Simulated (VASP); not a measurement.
# Al2W (P6/mmm) in VASP: notebook, part 2 of 2

VASP 6.6.1.

### Step 3. Single point, PBE

This run uses another cell than the first one, of 15.27 Å³/atom.

File INCAR:

```
ALGO = Normal ; EDIFF = 1E-6
ENCUT = 500 ; GGA = PE
GGA_COMPAT = F ; ISIF = 2
ISMEAR = -1 ; LASPH = T
LCHARG = T ; LELF = T
LREAL = F ; LVHAR = T
LWAVE = F ; NBANDS = 17
NELM = 120 ; PREC = Accurate
SIGMA = 0.05
```

File KPOINTS:

```
k-points
0
Gamma
  5 5 6
```

File POSCAR:

```
Al2W
1.0
    4.4271951836      0.0000000000      0.0000000000
   -2.2135975918      3.8340634965      0.0000000000
    0.0000000000      0.0000000000      2.6981632034
W Al
1 2
Direct
    0.0000000000      0.0000000000      0.0000000000
    0.3333333333      0.6666666667      0.5000000000
    0.6666666667      0.3333333333      0.5000000000
```

Potentials or basis: VASP PAW PBE potentials, release 64 (W_sv, Al).

Command:

```console
$ cat potpaw_PBE.64/W_sv/POTCAR potpaw_PBE.64/Al/POTCAR > POTCAR
$ mpirun -np 1 vasp_std > vasp.out
```

Run time: 29 s. Hardware: 1 thread of Intel Xeon 8259CL, shared host; peak memory 0.16 GiB.

Results (log left out):

| Item | Value |
| --- | --- |
| Free energy | -20.4855 eV |
| Pressure | -0.5 GPa |
| Band gap on the k mesh | zero (bands 10 and 11 overlap by 0.96 eV) |

Stress tensor (GPa, compression positive):
```
 0.17  0.00  0.00
 0.00  0.17  0.00
 0.00  0.00 -1.77
```

Levels at points of the mesh, in eV from the Fermi level:
```csv
k point,band 8,band 9,band 10,band 11,band 12,band 13
"(0.00, 0.00, 0.00)",-3.81,-1.27,0.20,0.20,2.42,2.42
"(0.00, 0.00, 0.50)",-3.47,-1.30,-1.30,1.23,1.23,1.86
```

Caveat: the k points lie up to 0.39 Å⁻¹ apart, too coarse for converged energies and pressures of a metal; spin-orbit coupling is left out, which moves the levels of the heavy elements.

### Step 4. Single point, PBE

This run uses another cell than the first one, of 15.50 Å³/atom.

File INCAR:

```
ALGO = Normal
EDIFF = 1E-6
ENCUT = 500
GGA = PE
GGA_COMPAT = False
ISIF = 2
ISMEAR = -1
LASPH = True
LCHARG = False
LREAL = False
LWAVE = False
NBANDS = 17
NELM = 120
PREC = Accurate
SIGMA = 0.05
```

KPOINTS is that of step 3.

File POSCAR:

```
Al2W
1.0
    4.4492213928      0.0000000000      0.0000000000
   -2.2246106964      3.8531387532      0.0000000000
    0.0000000000      0.0000000000      2.7115871219
W Al
1 2
Direct
    0.0000000000      0.0000000000      0.0000000000
    0.3333333333      0.6666666667      0.5000000000
    0.6666666667      0.3333333333      0.5000000000
```

Potentials or basis: VASP PAW PBE potentials, release 64 (W_sv, Al).

Command:

```console
$ cat potpaw_PBE.64/W_sv/POTCAR potpaw_PBE.64/Al/POTCAR > POTCAR
$ mpirun -np 1 vasp_std > vasp.out
```

OUTCAR:

```text
EDIFF = 1E-6
   ENCUT = 500
   GGA = PE
   ISIF = 2
   ISMEAR = -1
   LASPH = True
   LREAL = False
   NELM = 120
   PREC = Accurate

 ion  position               nearest neighbor table
   1  0.000  0.000  0.000-   2 2.90   3 2.90   2 2.90   3 2.90   2 2.90   2 2.90   3 2.90   3 2.90
                             3 2.90   3 2.90   2 2.90   2 2.90
   2  0.333  0.667  0.500-   3 2.57   3 2.57   3 2.57   1 2.90   1 2.90   1 2.90   1 2.90   1 2.90
                             1 2.90
   3  0.667  0.333  0.500-   2 2.57   2 2.57   2 2.57   1 2.90   1 2.90   1 2.90   1 2.90   1 2.90
                             1 2.90

[... 591 lines left out ...]
  --------------------------------------------------------------------------------------
  -------------------------------------------------------------------------------------
  Total       -0.6105537     -0.6105537     -1.2836269      0.0000000     -0.0000000      0.0000000
  in kB      -21.0432201    -21.0432201    -44.2412273      0.0000000     -0.0000000      0.0000000
  external PRESSURE =     -28.7758892 kB  Pullay stress =       0.0000000 kB

 VOLUME and BASIS-vectors are now :
 -----------------------------------------------------------------------------
  energy-cutoff  :      500.00
  volume of cell :       46.49
      direct lattice vectors                 reciprocal lattice vectors
     4.449221393  0.000000000  0.000000000     0.224758427  0.129764338  0.000000000
    -2.224610696  3.853138753  0.000000000     0.000000000  0.259528676  0.000000000
     0.000000000  0.000000000  2.711587122     0.000000000  0.000000000  0.368787708

 POSITION                                       TOTAL-FORCE (eV/Angst)
 -----------------------------------------------------------------------------------
      0.00000      0.00000      0.00000         0.000000      0.000000      0.000000
     -0.00000      2.56876      1.35579        -0.000000      0.000000      0.000000
      2.22461      1.28438      1.35579         0.000000      0.000000      0.000000
 -----------------------------------------------------------------------------------
    total drift:                                0.000000     -0.000000      0.000000

  FREE ENERGIE OF THE ION-ELECTRON SYSTEM (eV)
  ---------------------------------------------------
  free  energy   TOTEN  =       -20.4785204197 eV

  energy  without entropy=      -20.4678089786  energy(sigma->0) =      -20.47316470
```

OSZICAR:

```text
N       E                     dE             d eps       ncg     rms          rms(c)
DAV:   1     0.111743492211E+03    0.11174E+03   -0.93966E+03   680   0.112E+03
DAV:   2    -0.183110561843E+02   -0.13005E+03   -0.12715E+03   833   0.299E+02
DAV:   3    -0.213874173342E+02   -0.30764E+01   -0.30511E+01   804   0.431E+01
DAV:   4    -0.214190336772E+02   -0.31616E-01   -0.31601E-01   798   0.481E+00
DAV:   5    -0.214197024881E+02   -0.66881E-03   -0.66879E-03   816   0.673E-01    0.182E+01
DAV:   6    -0.206201364026E+02    0.79957E+00   -0.37625E+00   742   0.132E+01    0.532E+00
DAV:   7    -0.205134043876E+02    0.10673E+00   -0.30044E-01   748   0.283E+00    0.313E+00
DAV:   8    -0.204800560805E+02    0.33348E-01   -0.51895E-02   756   0.180E+00    0.323E-01
DAV:   9    -0.204785283425E+02    0.15277E-02   -0.21472E-03   764   0.343E-01    0.185E-01
DAV:  10    -0.204785262473E+02    0.20951E-05   -0.73226E-05   823   0.773E-02    0.799E-02
DAV:  11    -0.204785210504E+02    0.51970E-05   -0.21508E-05   796   0.326E-02    0.522E-03
DAV:  12    -0.204785204197E+02    0.63070E-06   -0.11016E-06   452   0.657E-03
   1 F= -.20478520E+02 E0= -.20473165E+02  d E =-.107114E-01
```

stdout:

```text
POSCAR found type information on POSCAR W Al
 POSCAR found :  2 types and       3 ions
 scaLAPACK will be used
 LDA part: xc-table for (Slater+PW92), standard interpolation
 POSCAR, INCAR and KPOINTS ok, starting setup
 FFT: planning ... GRIDC
 FFT: planning ... GRID_SOFT
 FFT: planning ... GRID
 WAVECAR not read
 entering main loop
```

It took 30 s on 1 thread of Intel Xeon 8259CL, shared host; peak memory 0.16 GiB.

What came out:

```yaml
Free_energy: -20.4785 eV
Pressure: -2.9 GPa
Band_gap_on_the_k_mesh: zero (bands 10 and 11 overlap by 0.98 eV)
```

Levels at points of the mesh, in eV from the Fermi level:
| k point | band 6 | band 7 | band 8 | band 9 | band 10 | band 11 | band 12 | band 13 | band 14 | band 15 |
| --- | --- | --- | --- | --- | --- | --- | --- | --- | --- | --- |
| (0.00, 0.00, 0.00) | -4.37 | -4.37 | -3.75 | -1.30 | 0.19 | 0.19 | 2.37 | 2.37 | 4.65 | 4.65 |
| (0.00, 0.00, 0.50) | -5.87 | -3.40 | -3.40 | -1.26 | -1.26 | 1.22 | 1.22 | 1.85 | 5.67 | 6.05 |

Caveat: the k points lie up to 0.39 Å⁻¹ apart, too coarse for converged energies and pressures of a metal; spin-orbit coupling is left out, which moves the levels of the heavy elements.

### Step 5. The runs side by side

```tsv
cell	k mesh	gap on the mesh (eV)	pressure (GPa)
a = 4.405, b = 4.405, c = 2.685 Å, angles 90.0, 90.0, 120.0°, 3 atoms	5 × 5 × 7	none	2.0
a = 4.427, b = 4.427, c = 2.698 Å, angles 90.0, 90.0, 120.0°, 3 atoms	5 × 5 × 6	none	-0.5
a = 4.449, b = 4.449, c = 2.712 Å, angles 90.0, 90.0, 120.0°, 3 atoms	5 × 5 × 6	none	-2.9
```

Alike in all rows: task single point; level PBE; potentials or basis VASP PAW PBE potentials, release 64 (W_sv, Al); no spin polarisation; cutoff (eV) 500; smearing fermi-dirac 0.05 eV.

Caveats: some runs use coarse meshes; spin-orbit coupling is left out, which moves the levels of the heavy elements.

Absolute energies hang on the potentials; compare differences alone.
